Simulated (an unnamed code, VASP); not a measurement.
# Cross-check of WSeS between VASP and the unnamed code

Wanted: the spread between two codes on one cell, functional and k mesh. The cell is taken from a series of runs on this material, whose earlier steps may have relaxed, scaled, displaced or heated it; both programs get it as it stands.

Program: the unnamed code. Level of theory: plane waves, with VASP 6.6.1 beside it; PBEsol. Results are calculated unless marked as measured.

### Step 1. The starting structure

The cell holds 3 atoms: 1 W, 1 S and 1 Se. Its edges and angles: a = 3.207 Å, b = 3.279 Å, c = 30.400 Å, α = 90.0°, β = 90.0°, γ = 119.3°. Vacuum lies along c.

Structure file:

```
W S Se
1.0
     3.20700    0.00000    0.00000
    -1.60350    2.86066    0.00000
     0.00000    0.00000   30.40000
W S Se
1 1 1
Direct
  0.33452 0.66903 0.32974
  0.66598 0.33197 0.37960
  0.66617 0.33234 0.27421
```

### Step 2. VASP: zone-centre phonons, PBEsol, pair 1

Second derivatives magnify differences that forces hide, and they need a tight electronic threshold.

Lines of VASP's logs that name or quote its potential files are left out.

INCAR

```
SYSTEM = WSeS
PREC = Accurate
ENCUT = 600
EDIFF = 1E-08
NELM = 120
ISMEAR = 0
SIGMA = 0.01
LREAL = .FALSE.
ALGO = Normal
GGA = PS
NBANDS = 15
LASPH = .TRUE.
LORBIT = 11
LWAVE = .FALSE.
LCHARG = .FALSE.
ISIF = 2
IBRION = 8
GGA_COMPAT = .FALSE.
EFERMI = MIDGAP
NELMDL = -8
KPAR = 2
```

POSCAR

```
WSeS
1.0
    3.2069962185      0.0000000000      0.0000000000
   -1.6034981092      2.8606604010      0.0000000000
    0.0000000000      0.0000000000     30.4000000000
W S Se
1 1 1
Direct
    0.3345150415      0.6690300829      0.3297427527
    0.6659831382      0.3319662762      0.3795967241
    0.6661684872      0.3323369742      0.2742131547
```

KPOINTS

```
Automatic mesh
0
Gamma
12 12 1
0 0 0
```

PAW data sets: W, S and Se (PBE family, release 64).

Command:

```bash
> mpirun -np 2 vasp_std
```

Numbers of over 12 decimals in the logs are rounded to 6 here.

The program printed:

```text
[banner, memory and clock lines left out]
running    2 mpi-ranks, on    1 nodes
 distrk:  each k-point on    1 cores,    2 groups
 distr:  one band on    1 cores,    1 groups

 POSCAR found type information on POSCAR W S Se
 POSCAR found :  3 types and       3 ions
|                                                                             |
|               ----> ADVICE to this user running VASP <----                  |
|                                                                             |
|     You enforced a specific xc type in the INCAR file but a different       |
|     [... a line on the potential file left out ...]
|     I HOPE YOU KNOW WHAT YOU ARE DOING!                                     |
|                                                                             |

 LDA part: xc-table for (Slater+PW92), standard interpolation
 POSCAR, INCAR and KPOINTS ok, starting setup
 FFT: planning ... GRIDC
 FFT: planning ... GRID_SOFT
 FFT: planning ... GRID
 WAVECAR not read
 entering main loop
       N       E                     dE             d eps       ncg     rms          rms(c)
DAV:   1     0.143926435721E+03    0.14393E+03   -0.60204E+03  1290   0.938E+02
DAV:   2    -0.613552773191E+01   -0.15006E+03   -0.13942E+03  2222   0.161E+02
DAV:   3    -0.250703064376E+02   -0.18935E+02   -0.18789E+02  1844   0.731E+01
DAV:   4    -0.254794991733E+02   -0.40919E+00   -0.40674E+00  1712   0.134E+01
DAV:   5    -0.254886399107E+02   -0.91407E-02   -0.91372E-02  1776   0.191E+00
DAV:   6    -0.254889833043E+02   -0.34339E-03   -0.34338E-03  1819   0.379E-01
DAV:   7    -0.254889941981E+02   -0.10894E-04   -0.10894E-04  1834   0.623E-02
DAV:   8    -0.254889947701E+02   -0.57197E-06   -0.57191E-06  1844   0.137E-02    0.251E+01
DAV:   9    -0.244641522455E+02    0.10248E+01   -0.27711E+00  1949   0.122E+01    0.104E+01
DAV:  10    -0.243244301140E+02    0.13972E+00   -0.10810E+00  1717   0.811E+00    0.551E+00
DAV:  11    -0.242440541961E+02    0.80376E-01   -0.16063E-01  1654   0.353E+00    0.765E-01
DAV:  12    -0.242431211356E+02    0.93306E-03   -0.28592E-02  1836   0.113E+00    0.352E-01
DAV:  13    -0.242416009014E+02    0.15202E-02   -0.56379E-03  1752   0.552E-01    0.171E-01
DAV:  14    -0.242415752328E+02    0.25669E-04   -0.62392E-04  1808   0.200E-01    0.680E-02
[...]
DAV:  25    -0.242420189398E+02   -0.23091E-05   -0.54559E-08  1683   0.575E-04    0.147E-04
DAV:  26    -0.242420202317E+02   -0.12920E-05   -0.17779E-08  1553   0.498E-04    0.140E-04
DAV:  27    -0.242420208182E+02   -0.58653E-06   -0.64498E-09  1467   0.274E-04    0.208E-04
DAV:  28    -0.242420209891E+02   -0.17087E-06   -0.13280E-10  1492   0.116E-04    0.541E-05
DAV:  29    -0.242420210717E+02   -0.82580E-07    0.22925E-10  1324   0.744E-05    0.551E-05
DAV:  30    -0.242420210882E+02   -0.16477E-07    0.64179E-10  1429   0.307E-05    0.126E-05
DAV:  31    -0.242420211104E+02   -0.22251E-07    0.55155E-10  1044   0.396E-05    0.102E-05
DAV:  32    -0.242420211124E+02   -0.19440E-08    0.67808E-10  1345   0.224E-05
   1 F= -.24242021E+02 E0= -.24242021E+02  d E =0.000000E+00
 Linear response reoptimize wavefunctions to high precision
DAV:   1    -0.242420211129E+02   -0.51750E-09    0.69164E-10  1387   0.666E-06
DAV:   2    -0.242420211129E+02    0.12733E-10    0.69399E-10  1408   0.279E-06
 Linear response DOF=           9
 Linear response progress:
  Degree of freedom:   1/  9
       N       E                     dE             d eps       ncg     rms          rms(c)
RMM:   1    -0.115411076113E+00   -0.11541E+00   -0.10620E-01  4044   0.178E+00
RMM:   2    -0.110607546413E+00    0.48035E-02   -0.34180E-03  3443   0.361E-01    0.175E-01
RMM:   3    -0.110022381469E+00    0.58516E-03   -0.29144E-04  3498   0.984E-02    0.104E-01
RMM:   4    -0.109832013800E+00    0.19037E-03   -0.36798E-04  3441   0.118E-01    0.141E-02
RMM:   5    -0.109874814817E+00   -0.42801E-04   -0.17062E-05  3908   0.165E-02    0.337E-03
[...]
RMM:  10    -0.149746573200E+00    0.53038E-07   -0.16534E-09  2313   0.165E-04    0.918E-05
RMM:  11    -0.149746482940E+00    0.90260E-07   -0.12899E-08  2343   0.366E-04    0.553E-05
RMM:  12    -0.149746517882E+00   -0.34942E-07    0.19490E-08  2370   0.103E-04    0.396E-05
RMM:  13    -0.149746569553E+00   -0.51671E-07    0.61811E-08  2421   0.105E-04    0.163E-05
RMM:  14    -0.149746625221E+00   -0.55668E-07    0.13155E-07  2509   0.630E-05    0.124E-05
RMM:  15    -0.149746605767E+00    0.19454E-07    0.45482E-08  2580   0.706E-05    0.858E-06
RMM:  16    -0.149746617497E+00   -0.11730E-07    0.42187E-08  2544   0.229E-05    0.359E-06
RMM:  17    -0.149746608052E+00    0.94451E-08   -0.10563E-09  2531   0.282E-05    0.203E-06
 first order change of Fermi-energy   0.11157E+01
 force on displaced ion       1 direction 3 :   0.000   0.073 -30.338
 Linear response progress:
  Degree of freedom:   4/  9
       N       E                     dE             d eps       ncg     rms          rms(c)
RMM:   1    -0.948715255133E-01   -0.94872E-01    0.12272E-02  5365   0.208E+00
RMM:   2    -0.933424476909E-01    0.15291E-02   -0.23968E-03  3587   0.379E-01    0.132E-01
RMM:   3    -0.935198228597E-01   -0.17738E-03   -0.10439E-04  3660   0.674E-02    0.767E-02
[...]
first order change of Fermi-energy  -0.72016E-02
 force on displaced ion       2 direction 2 :  -0.000 -10.053   0.496
 Linear response progress:
  Degree of freedom:   6/  9
       N       E                     dE             d eps       ncg     rms          rms(c)
RMM:   1    -0.157285371526E+00   -0.15729E+00    0.22922E-02  3073   0.215E+00
RMM:   2    -0.153879796577E+00    0.34056E-02   -0.32761E-03  2082   0.417E-01    0.336E-01
RMM:   3    -0.153763427268E+00    0.11637E-03   -0.41692E-04  2182   0.126E-01    0.245E-01
RMM:   4    -0.153910862250E+00   -0.14743E-03   -0.28422E-04  2141   0.770E-02    0.465E-02
RMM:   5    -0.153875818860E+00    0.35043E-04   -0.11493E-04  2144   0.532E-02    0.160E-02
RMM:   6    -0.153876408701E+00   -0.58984E-06   -0.37741E-06  2163   0.119E-02    0.424E-03
RMM:   7    -0.153875448904E+00    0.95980E-06   -0.43269E-07  2321   0.364E-03    0.195E-03
RMM:   8    -0.153878027444E+00   -0.25785E-05   -0.16544E-08  2337   0.714E-04    0.139E-03
RMM:   9    -0.153884345839E+00   -0.63184E-05   -0.31266E-08  2163   0.760E-04    0.212E-04
RMM:  10    -0.153887281721E+00   -0.29359E-05   -0.19984E-08  2286   0.427E-04    0.508E-04
RMM:  11    -0.153890033237E+00   -0.27515E-05   -0.56871E-08  2398   0.519E-04    0.972E-05
RMM:  12    -0.153891441058E+00   -0.14078E-05   -0.35625E-08  2459   0.242E-04    0.110E-04
RMM:  13    -0.153892223794E+00   -0.78274E-06   -0.22130E-08  2471   0.209E-04    0.412E-05
RMM:  14    -0.153892107749E+00    0.11604E-06   -0.74812E-09  2487   0.883E-05    0.325E-05
RMM:  15    -0.153892189101E+00   -0.81351E-07   -0.26644E-07  2553   0.943E-05    0.733E-06
RMM:  16    -0.153892254964E+00   -0.65864E-07   -0.92799E-08  2475   0.380E-05    0.124E-05
RMM:  17    -0.153892269507E+00   -0.14543E-07   -0.24906E-08  2512   0.288E-05    0.419E-06
RMM:  18    -0.153892260260E+00    0.92473E-08   -0.40787E-08  2404   0.141E-05    0.250E-06
 first order change of Fermi-energy  -0.23814E+00
 force on displaced ion       2 direction 3 :   0.000   0.499 -17.518
 Linear response progress:
  Degree of freedom:   7/  9
       N       E                     dE             d eps       ncg     rms          rms(c)
RMM:   1    -0.699192847369E-01   -0.69919E-01    0.37017E-02  5308   0.149E+00
RMM:   2    -0.689945068282E-01    0.92478E-03   -0.17940E-03  3648   0.294E-01    0.942E-02
RMM:   3    -0.690817547960E-01   -0.87248E-04   -0.59309E-05  3702   0.464E-02    0.566E-02
RMM:   4    -0.692265092242E-01   -0.14475E-03   -0.24049E-05  3775   0.318E-02    0.690E-03
RMM:   5    -0.691927450424E-01    0.33764E-04   -0.13293E-06  3857   0.647E-03    0.202E-03
RMM:   6    -0.691827928958E-01    0.99521E-05   -0.32183E-07  4027   0.179E-03    0.522E-04
RMM:   7    -0.691859959634E-01   -0.32031E-05   -0.17380E-07  3839   0.720E-04    0.153E-04
RMM:   8    -0.691855361484E-01    0.45981E-06   -0.68357E-08  4094   0.156E-04    0.284E-05
RMM:   9    -0.691852785298E-01    0.25762E-06   -0.11175E-08  4030   0.445E-05    0.110E-05
RMM:  10    -0.691852248547E-01    0.53675E-07   -0.30877E-08  4151   0.136E-05    0.264E-06
RMM:  11    -0.691852228311E-01    0.20236E-08   -0.15992E-08  3937   0.426E-06    0.233E-06
 first order change of Fermi-energy  -0.25921E-03
 force on displaced ion       3 direction 1 :  -9.212  -0.001  -0.001
 Linear response progress:
  Degree of freedom:   8/  9
       N       E                     dE             d eps       ncg     rms          rms(c)
RMM:   1    -0.709272189149E-01   -0.70927E-01    0.41022E-02  3035   0.150E+00
RMM:   2    -0.701021978271E-01    0.82502E-03   -0.18813E-03  2097   0.296E-01    0.962E-02
RMM:   3    -0.701900471940E-01   -0.87849E-04   -0.76446E-05  2142   0.473E-02    0.578E-02
RMM:   4    -0.703412903980E-01   -0.15124E-03   -0.33602E-05  2201   0.330E-02    0.765E-03
RMM:   5    -0.703181372211E-01    0.23153E-04   -0.15348E-06  2282   0.663E-03    0.423E-03
RMM:   6    -0.702960376422E-01    0.22100E-04   -0.41401E-07  2210   0.354E-03    0.743E-04
RMM:   7    -0.702961290259E-01   -0.91384E-07   -0.18973E-08  2351   0.643E-04    0.319E-04
RMM:   8    -0.702980844913E-01   -0.19555E-05   -0.93397E-09  2129   0.392E-04    0.796E-05
RMM:   9    -0.702978483325E-01    0.23616E-06   -0.36870E-10  2417   0.967E-05    0.236E-05
RMM:  10    -0.702975806043E-01    0.26773E-06   -0.29984E-09  2169   0.341E-05    0.773E-06
RMM:  11    -0.702975807585E-01   -0.15425E-09   -0.98716E-09  2406   0.101E-05    0.229E-06
 first order change of Fermi-energy  -0.37321E-01
 force on displaced ion       3 direction 2 :  -0.000  -8.911  -0.417
 Linear response progress:
  Degree of freedom:   9/  9
       N       E                     dE             d eps       ncg     rms          rms(c)
RMM:   1    -0.132130820844E+00   -0.13213E+00    0.70680E-02  3013   0.157E+00
RMM:   2    -0.130675222866E+00    0.14556E-02   -0.29376E-03  2076   0.360E-01    0.269E-01
RMM:   3    -0.130523482641E+00    0.15174E-03   -0.32993E-04  2198   0.108E-01    0.213E-01
RMM:   4    -0.130584942187E+00   -0.61460E-04   -0.30424E-04  2177   0.777E-02    0.441E-02
RMM:   5    -0.130556694488E+00    0.28248E-04   -0.86900E-05  2112   0.473E-02    0.118E-02
RMM:   6    -0.130560093288E+00   -0.33988E-05   -0.52142E-06  2228   0.139E-02    0.240E-03
RMM:   7    -0.130562320093E+00   -0.22268E-05   -0.19371E-07  2243   0.280E-03    0.110E-03
RMM:   8    -0.130565260721E+00   -0.29406E-05   -0.95097E-09  2293   0.759E-04    0.682E-04
RMM:   9    -0.130571466253E+00   -0.62055E-05   -0.82010E-08  2144   0.111E-03    0.326E-04
RMM:  10    -0.130577367454E+00   -0.59012E-05   -0.95764E-08  2394   0.958E-04    0.204E-04
RMM:  11    -0.130579401462E+00   -0.20340E-05   -0.43102E-08  2492   0.504E-04    0.979E-05
RMM:  12    -0.130580647788E+00   -0.12463E-05   -0.47387E-08  2477   0.353E-04    0.575E-05
RMM:  13    -0.130580805728E+00   -0.15794E-06    0.49982E-08  2535   0.317E-04    0.374E-05
RMM:  14    -0.130580873898E+00   -0.68169E-07    0.20093E-08  2551   0.118E-04    0.214E-05
RMM:  15    -0.130580931234E+00   -0.57336E-07   -0.27957E-08  2544   0.705E-05    0.951E-06
RMM:  16    -0.130580956961E+00   -0.25728E-07   -0.20853E-08  2571   0.647E-05    0.598E-06
RMM:  17    -0.130580989077E+00   -0.32115E-07   -0.94294E-10  2465   0.244E-05    0.245E-06
RMM:  18    -0.130580986399E+00    0.26772E-08    0.11884E-09  2248   0.894E-06    0.202E-06
 first order change of Fermi-energy  -0.87761E+00
 force on displaced ion       3 direction 3 :  -0.000  -0.416 -16.792
 Linear response finished
```

Hardware: 2 MPI ranks of Intel Xeon Platinum 8259CL at 2.50GHz (Skylake/Cascade Lake), shared host.

From OUTCAR (step 2):

```text
ion  position               nearest neighbor table
   1  0.335  0.669  0.330-   2 2.41   2 2.41   2 2.43   3 2.52   3 2.52   3 2.54
   2  0.666  0.332  0.380-   1 2.41   1 2.41   1 2.43
   3  0.666  0.332  0.274-   1 2.52   1 2.52   1 2.54

  LATTYP: Found a base centered orthorhombic cell.
 ALAT       =     3.2069962185
 B/A-ratio  =     1.7840123318
 C/A-ratio  =     9.4792752871

 Subroutine GETGRP returns: Found  2 space group operations
 (whereof  2 operations were pure point group operations)

The static configuration has the point symmetry C_1h.

 Found     43 irreducible k-points:

   k-points           NKPTS =     43   k-points in BZ     NKDIM =     43   number of bands    NBANDS=     15

   dimension x,y,z NGX =    28 NGY =   28 NGZ =  250
   dimension x,y,z NGXF=    56 NGYF=   56 NGZF=  500

   ENCUT  =  600.0 eV  44.10 Ry    6.64 a.u.   6.41  6.55 60.72*2*pi/ulx,y,z

   NELECT =      18.0000    total number of electrons

 k-points in reciprocal lattice and weights: Automatic mesh
   0.00000000  0.00000000  0.00000000       0.007
   0.08333333 -0.00000000  0.00000000       0.028
   0.16666667  0.00000000  0.00000000       0.028
   0.25000000  0.00000000  0.00000000       0.028
   0.33333333  0.00000000  0.00000000       0.028
   0.41666667 -0.00000000  0.00000000       0.028
   0.50000000  0.00000000  0.00000000       0.014
   0.00000000  0.08333333  0.00000000       0.014
   0.08333333  0.08333333  0.00000000       0.028
[...]
0.16666667  0.41666667  0.00000000       0.014
   0.00000000  0.50000000  0.00000000       0.007

 average (electrostatic) potential at core
       1 -48.6505       2 -94.6887       3 -61.3185

  Total       -0.5519301     -2.3256094     -0.0843539     -0.0000000      0.0005437      0.0000000
  in kB       -3.1707086    -13.3600788     -0.4845932     -0.0000000      0.0031233      0.0000000
  external PRESSURE =      -5.6717935 kB  Pullay stress =       0.0000000 kB

  energy-cutoff  :      600.00
  volume of cell :      278.89
      direct lattice vectors                 reciprocal lattice vectors
     3.206996219  0.000000000  0.000000000     0.311818266  0.174784815  0.000000000
    -1.603498109  2.860660401  0.000000000     0.000000000  0.349569631  0.000000000
     0.000000000  0.000000000 30.400000000     0.000000000  0.000000000  0.032894737

 POSITION                                       TOTAL-FORCE (eV/Angst)
 -----------------------------------------------------------------------------------
      0.00000      1.91387     10.02418         0.000000      0.001358      0.013472
      1.60350      0.94964     11.53974        -0.000000     -0.000522     -0.031255
      1.60350      0.95070      8.33608        -0.000000     -0.000836      0.017783
 -----------------------------------------------------------------------------------
    total drift:                               -0.000000     -0.000333     -0.000105

 Eigenvectors and eigenvalues of the dynamical matrix
 ----------------------------------------------------

   1 f  =   12.460519 THz    78.291747 2PiTHz  415.638161 cm-1    51.532541 meV
             X         Y         Z           dx          dy          dz
      0.000000  1.913868 10.024180     0.000000    0.026100   -0.401859
      1.603498  0.949643 11.539740    -0.000000   -0.063981    0.912542
      1.603498  0.950703  8.336080    -0.000000    0.000960    0.031640

   2 f  =    9.905370 THz    62.237273 2PiTHz  330.407564 cm-1    40.965298 meV
             X         Y         Z           dx          dy          dz
      0.000000  1.913868 10.024180     0.463475    0.000000    0.000000
      1.603498  0.949643 11.539740    -0.873186   -0.000000   -0.000000
      1.603498  0.950703  8.336080    -0.150790   -0.000000   -0.000000

   3 f  =    9.698124 THz    60.935109 2PiTHz  323.494590 cm-1    40.108199 meV
             X         Y         Z           dx          dy          dz
      0.000000  1.913868 10.024180    -0.000000    0.462389    0.037394
      1.603498  0.949643 11.539740     0.000000   -0.870900   -0.056943
      1.603498  0.950703  8.336080     0.000000   -0.150536   -0.020691

   4 f  =    8.422031 THz    52.917179 2PiTHz  280.928701 cm-1    34.830704 meV
             X         Y         Z           dx          dy          dz
      0.000000  1.913868 10.024180     0.000000    0.009166    0.461356
      1.603498  0.949643 11.539740    -0.000000    0.035955    0.235073
      1.603498  0.950703  8.336080    -0.000000   -0.036802   -0.853909

   5 f  =    6.086315 THz    38.241444 2PiTHz  203.017608 cm-1    25.170964 meV
             X         Y         Z           dx          dy          dz
      0.000000  1.913868 10.024180    -0.402113   -0.000000    0.000000
      1.603498  0.949643 11.539740    -0.358895   -0.000000   -0.000000
      1.603498  0.950703  8.336080     0.842318    0.000000   -0.000000

   6 f  =    5.983199 THz    37.593545 2PiTHz  199.578022 cm-1    24.744510 meV
             X         Y         Z           dx          dy          dz
      0.000000  1.913868 10.024180    -0.000000    0.402410   -0.027375
      1.603498  0.949643 11.539740    -0.000000    0.356907    0.000919
      1.603498  0.950703  8.336080     0.000000   -0.841573    0.041081

   7 f/i=    0.000115 THz     0.000722 2PiTHz    0.003831 cm-1     0.000475 meV
             X         Y         Z           dx          dy          dz
      0.000000  1.913868 10.024180     0.789618   -0.000000   -0.000000
      1.603498  0.949643 11.539740     0.329759   -0.000000   -0.000000
      1.603498  0.950703  8.336080     0.517458   -0.000000   -0.000000

   8 f/i=    0.000521 THz     0.003274 2PiTHz    0.017382 cm-1     0.002155 meV
             X         Y         Z           dx          dy          dz
      0.000000  1.913868 10.024180     0.000000    0.764654    0.196966
      1.603498  0.949643 11.539740     0.000000    0.319381    0.082257
      1.603498  0.950703  8.336080     0.000000    0.501064    0.129124

   9 f/i=    0.000778 THz     0.004887 2PiTHz    0.025945 cm-1     0.003217 meV
             X         Y         Z           dx          dy          dz
      0.000000  1.913868 10.024180    -0.000000   -0.196982    0.764668
      1.603498  0.949643 11.539740    -0.000000   -0.082218    0.319373
      1.603498  0.950703  8.336080    -0.000000   -0.129124    0.501049

 ELASTIC MODULI CONTR FROM IONIC RELAXATION (kBar)
 Direction    XX          YY          ZZ          XY          YZ          ZX
 --------------------------------------------------------------------------------
 XX         -87.3303    -69.2427   -207.2951     -0.0000      4.0232      0.0000
 YY         -69.2427    -91.9844   -215.9895     -0.0000     -3.9580     -0.0000
 ZZ        -207.2951   -215.9895   -564.6736     -0.0000     -0.3641     -0.0000
 XY          -0.0000     -0.0000     -0.0000     -9.2557     -0.0000      4.9176
 YZ           4.0232     -3.9580     -0.3641     -0.0000   -277.7729     -0.0000
 ZX           0.0000     -0.0000     -0.0000      4.9176     -0.0000   -257.1630
 --------------------------------------------------------------------------------
```

This run has no spin polarisation, so a moment on W, if there is one, isn't seen.

(Part 1 of 2 ends here.)

[Lines on the potential files, build, host, timing and source positions are cut from VASP's logs without a mark.]

[Logs are printed without paths, hosts, clocks, repeated set-up lines and the standing remarks that a program may print on its own settings, such as how far it seeks lower states.]

[Hosts, paths, dates, database ids (printed as entryN), source tags and the programs' standing remarks are cut or masked in the printed files.]

[VASP runs that did not converge can be left out without a line of their own.]
